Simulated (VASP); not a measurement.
Consider the following.

```xyz
4
Lattice="1.7930 -3.1056 0.0000 1.7930 3.1056 0.0000 0.0000 0.0000 5.7834" Properties=species:S:1:pos:R:3 pbc="T T T"
In     1.7930    -1.0352     2.8908
In     1.7930     1.0352     5.7825
N      1.7930    -1.0352     5.0845
N      1.7930     1.0352     2.1928
```

The numbers are results of PBE GGA, VASP's PBE PAW potentials (set 64) (plane waves; VASP 6.6.1), not measurements. Run with 600 eV cut-off, 10×10×6 Γ-centred mesh, first-order Methfessel-Paxton smearing of 0.10 eV, potentials In_d N.

Each relaxation starts from this cell; other phases were not tried.

Question: The cell is relaxed at 1 GPa. What happens?

Answer: The volume per atom goes from 16.10 to 15.95 Å³ (-0.9 %), and the cell becomes a = b = 3.5740 Å, c = 5.7685 Å, α = β = 90.00°, γ = 120.00°, space group P6_3mc.

Question: The cell is relaxed at 20 GPa. What happens?

Answer: The volume per atom goes from 16.10 to 14.21 Å³ (-11.7 %), and the cell becomes a = b = 3.443 Å, c = 5.539 Å, α = β = 90.00°, γ = 120.00°, space group P6_3mc.

Failed runs are left out, and for metals the shear rows, which the mesh's noise covers.

The compound is InN in the wurtzite structure.
